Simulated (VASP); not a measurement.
# In2TeAuS3 (an interface model) in VASP: single point with PBE

Aim: the single point of In2TeAuS3 (an interface model) with PBE.

Everything below comes from runs of VASP 6.6.1. Logs are shortened: lines on timing, memory, paths and dates and some standing lists are left out, and cuts for length are marked.

## (1) The structure

The cell holds a interface, 14 atoms: a = 4.086 Å, b = 4.126 Å, c = 24.283 Å, α = 86.97°, β = 88.43°, γ = 61.31°.

The cell was built by a generator and needn't be a form met in nature.

## (2) Single point, PBE

INCAR

```
SYSTEM = In2TeAuS3
  PREC = Accurate
  ENCUT = 520
  EDIFF = 1E-7
  ISMEAR = -1
  SIGMA = 0.1
  LREAL = .FALSE.
  LASPH = .TRUE.
  NELM = 100
  ALGO = Fast
  ISIF = 2
  LWAVE = .FALSE.
  LCHARG = .FALSE.
  GGA = PE
  NBANDS = 74
```

KPOINTS

```
regular mesh
0
G
  5 5 1
  0 0 0
```

POSCAR

```
In2TeAuS3
1.0
   -4.0855470000     -0.0361940000     -0.0566700000
   -2.0114250000      3.6006060000     -0.1090230000
   -0.3329400000      0.5473830000    -24.2746890000
S In Au Te
6 4 2 2
Direct
    0.5907240000      0.3134260000      0.7507940000
    0.9455430000      0.6625660000      0.3906860000
    0.2589400000      0.9875000000      0.8946350000
    0.6187270000      0.3203230000      0.5359750000
    0.9445390000      0.6711630000      0.8188600000
    0.2681880000      0.9864290000      0.4640950000
    0.5935390000      0.3261280000      0.9413670000
    0.9293530000      0.6563030000      0.5837870000
    0.2578380000      0.9921040000      0.7053900000
    0.6014990000      0.3239180000      0.3444580000
    0.9728260000      0.0039010000      0.0437750000
    0.9692930000      0.0286900000      0.1761510000
    0.6281100000      0.6923570000      0.2443080000
    0.2993910000      0.3488940000      0.1094750000
```

Potentials or basis: VASP PAW PBE potentials, release 64 (S, In_d, Au, Te).

Command:

```
cat potpaw_PBE.64/S/POTCAR potpaw_PBE.64/In_d/POTCAR potpaw_PBE.64/Au/POTCAR potpaw_PBE.64/Te/POTCAR > POTCAR
mpirun -np 1 vasp_std > vasp.out
```

OUTCAR:

```text
SYSTEM = In2TeAuS3
   PREC = Accurate
   ENCUT = 520
   EDIFF = 1E-7
   ISMEAR = -1
   LREAL = .FALSE.
   LASPH = .TRUE.
   NELM = 100
   ISIF = 2
   GGA = PE

 ion  position               nearest neighbor table
   1  0.591  0.313  0.751-   9 2.61   9 2.63   9 2.65
   2  0.946  0.663  0.391-  10 2.60  10 2.61  10 2.71
   3  0.259  0.987  0.895-   7 2.60   7 2.64   7 2.68
   4  0.619  0.320  0.536-   8 2.61   8 2.62   8 2.73
   5  0.945  0.671  0.819-
   6  0.268  0.986  0.464-
   7  0.594  0.326  0.941-   3 2.60   3 2.64   3 2.68  11 2.87  11 3.74
   8  0.929  0.656  0.584-   4 2.61   4 2.62   4 2.73   9 3.72   9 3.81   9 3.86
   9  0.258  0.992  0.705-   1 2.61   1 2.63   1 2.65   8 3.72   8 3.81   8 3.86
  10  0.601  0.324  0.344-   2 2.60   2 2.61   2 2.71  13 2.83  13 3.62
  11  0.973  0.004  0.044-  14 2.80   7 2.87  14 2.90  14 2.92  12 3.22   7 3.74
  12  0.969  0.029  0.176-  14 2.75  13 2.85  13 2.89  14 2.90  13 2.98  14 3.01  11 3.22
  13  0.628  0.692  0.244-  10 2.83  12 2.85  12 2.89  12 2.98  10 3.62
  14  0.299  0.349  0.109-  12 2.75  11 2.80  11 2.90  12 2.90  11 2.92  12 3.01

  LATTYP: Found a triclinic cell.
 ALAT       =     4.1257823637
 B/A-ratio  =     0.9903819336
 C/A-ratio  =     6.2164108478
 COS(alpha) =     0.0210606041
 COS(beta)  =     0.2952063275
 COS(gamma) =     0.4800958740

  Lattice vectors:

 A1 = (   2.0114250000,  -3.6006060000,   0.1090230000)
 A2 = (   4.0855470000,   0.0361940000,   0.0566700000)
 A3 = (   0.2702430000,  -7.7847890000,  24.4360650000)

Analysis of symmetry for initial positions (statically):
=====================================================================
 Subroutine PRICEL returns:
 Original cell was already a primitive cell.

 Routine SETGRP: Setting up the symmetry group for a
 triclinic supercell.

 Subroutine GETGRP returns: Found  1 space group operations
 (whereof  1 operations were pure point group operations)
 out of a pool of  2 trial point group operations.

The static configuration has the point symmetry C_1 .

Analysis of symmetry for dynamics (positions and initial velocities):
=====================================================================
 Subroutine PRICEL returns:
 Original cell was already a primitive cell.

 Routine SETGRP: Setting up the symmetry group for a
 triclinic supercell.
[... 129 lines left out ...]
   NUPDOWN=      -1.0000    fix difference up-down
   EMIN   =  10.00;   EMAX   =-10.00  energy-range for DOS
   EFERMI =   0.00;   METHOD = LEGACY
   ISMEAR =    -1;   SIGMA  =   0.10  broadening in eV -4-tet -1-fermi 0-gaus
   EFERMI_NEDOS =   21; number of points for ismear=-14 and -15
   IALGO  =     68    algorithm
   IMIX   =      4    mixing-type and parameters
     AMIX     =   0.40;   BMIX     =  1.00
     AMIX_MAG =   1.60;   BMIX_MAG =  1.00
  volume/ion in A,a.u.               =      25.61       172.86
  Fermi-wavevector in a.u.,A,eV,Ry     =   1.142847  2.159668 17.770560  1.306099
  Thomas-Fermi vector in A             =   2.279544
   LORBIT       =      0    0 simple, 1 ext, 2 COOP (PROOUT), +10 PAW based schemes
   GGA     = PE    functional components
   LHFCALC =     F    Hartree Fock is set to
   AEXX    =    0.0000 exact exchange contribution
   IVDW    =     0    specifies the selected vdW correction
   LEPSILON=     F    determine dielectric tensor
   LRPA    =     F    only Hartree local field effects (RPA)
 non-spin polarized calculation
 RMM-DIIS sequential band-by-band and
  energy-cutoff  :      520.00
  volume of cell :      358.61
 maximum number of plane-waves:      9697
 NGX is ok and might be reduce to    30
   NGX = 15   NGY = 15   NGZ = 91

 number of electron     122.0000000 magnetization

 Free energy of the ion-electron system (eV)
  ---------------------------------------------------
  ext. energy  EPLUGINS =         0.00000000
  ---------------------------------------------------
  free energy    TOTEN  =       -45.48674212 eV

  energy without entropy =      -45.10375716  energy(sigma->0) =      -45.29524964

 E-fermi :   5.2409     XC(G=0):  -9.5612

 val. band max:        5.2232676762   @ k =  -0.2000   0.2000   0.0000
 cond. band min:       5.2997832729   @ k =   0.2000  -0.0000  -0.0000
 fundamental gap:      0.0765155967
 Fermi energy:         5.2408823174

 k-point     1 :       0.0000    0.0000    0.0000
  band No.  band energies     occupation
      1      -9.4816      2.00000
      2      -9.4393      2.00000
      3      -9.4110      2.00000
      4      -9.3543      2.00000
      5      -9.3319      2.00000
      6      -9.2967      2.00000
[... 977 lines left out ...]
     72       8.9954      0.00000
     73       9.0759      0.00000
 [bands above 73 left out]

------------------------ aborting loop because EDIFF is reached ----------------------------------------

  FORCE on cell =-STRESS in cart. coord.  units (eV):
  Direction    XX          YY          ZZ          XY          YZ          ZX
  --------------------------------------------------------------------------------------
  -------------------------------------------------------------------------------------
  Total       -0.7587535     -3.0138305     -4.3192759     -0.7346092     -0.0745363     -1.1812020
  in kB       -3.3899341    -13.4650935    -19.2975200     -3.2820630     -0.3330109     -5.2773359
  external PRESSURE =     -12.0508492 kB  Pullay stress =       0.0000000 kB

 VOLUME and BASIS-vectors are now :
 -----------------------------------------------------------------------------
  energy-cutoff  :      520.00
  volume of cell :      358.61
      direct lattice vectors                 reciprocal lattice vectors
    -4.085547000 -0.036194000 -0.056670000    -0.243563732 -0.136055002  0.000272626
    -2.011425000  3.600606000 -0.109023000    -0.002536525  0.276503879  0.006269824
    -0.332940000  0.547383000-24.274689000     0.000579999 -0.000924216 -0.041223968

 POSITION                                       TOTAL-FORCE (eV/Angst)
 -----------------------------------------------------------------------------------
     -3.29383      1.51811    -18.29294         0.061804     -0.084644     -0.092957
     -5.32584      2.56527     -9.60960         0.095069     -0.186288     -0.111552
     -3.34205      4.03593    -21.83932        -0.340497      0.239381     -0.061498
     -3.35059      1.42435    -13.08061         0.209052      0.178411      0.014643
     -5.48158      2.83064    -20.00427        -0.074287      0.076487      0.091447
     -3.23434      3.79607    -11.38850         0.019760      0.036475     -0.099878
     -3.39433      1.66806    -22.92058         0.006132     -0.351577     -0.285035
     -5.31139      2.64901    -14.29547        -0.248902     -0.149216      0.001600
     -3.28380      3.94896    -17.24590         0.078778     -0.080040      0.138625
     -3.22367      1.33308     -8.43101         0.056566     -0.170796     -0.582175
     -3.99695      0.00280     -1.11818         0.231413      0.251688      0.431148
     -4.07645      0.16464     -4.33407         0.135843     -0.055236     -0.556546
     -4.04014      2.60390     -6.04158         0.099069      0.206774      0.802795
     -1.96140      1.30532     -2.71248        -0.329800      0.088582      0.309383
 -----------------------------------------------------------------------------------
    total drift:                               -0.000057     -0.000811     -0.000001

  FREE ENERGIE OF THE ION-ELECTRON SYSTEM (eV)
  ---------------------------------------------------
  free  energy   TOTEN  =       -45.4867421158 eV

  energy  without entropy=      -45.1037571552  energy(sigma->0) =      -45.29524964
```

It took 12 min on 1 thread of Intel Xeon Platinum 8488C (Sapphire Rapids), shared host; peak memory 0.64 GiB.

What came out:

```yaml
Free_energy: -45.4867 eV
Pressure: -1.2 GPa
Largest_force: 0.835 eV/Å
Band_gap_on_the_k_mesh: none (metal or under the smearing width)
```

Forces on the atoms (eV/Å):
```
S    0.062 -0.085 -0.093
S    0.095 -0.186 -0.112
S   -0.340  0.239 -0.061
S    0.209  0.178  0.015
S   -0.074  0.076  0.091
S    0.020  0.036 -0.100
In   0.006 -0.352 -0.285
In  -0.249 -0.149  0.002
In   0.079 -0.080  0.139
In   0.057 -0.171 -0.582
Au   0.231  0.252  0.431
Au   0.136 -0.055 -0.557
Te   0.099  0.207  0.803
Te  -0.330  0.089  0.309
```

Spin-orbit coupling is left out, which matters for the levels of Au, Te.
